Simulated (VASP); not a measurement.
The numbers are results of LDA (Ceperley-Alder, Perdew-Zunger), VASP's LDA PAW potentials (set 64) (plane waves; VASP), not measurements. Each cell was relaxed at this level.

Which of these has an unstable (imaginary) mode at Γ?
(A) Li2Se, Fm-3m (225)
(B) Ag3SI, Pm-3m (221)
(C) MgSe, P6_3mc (186)
(D) Mg2Ge, Fm-3m (225)

B, Ag3SI, Pm-3m (221). Its optical Γ-point modes are 83i (×3), 57i (×3), 29 (×3), 327 (×3) cm⁻¹.
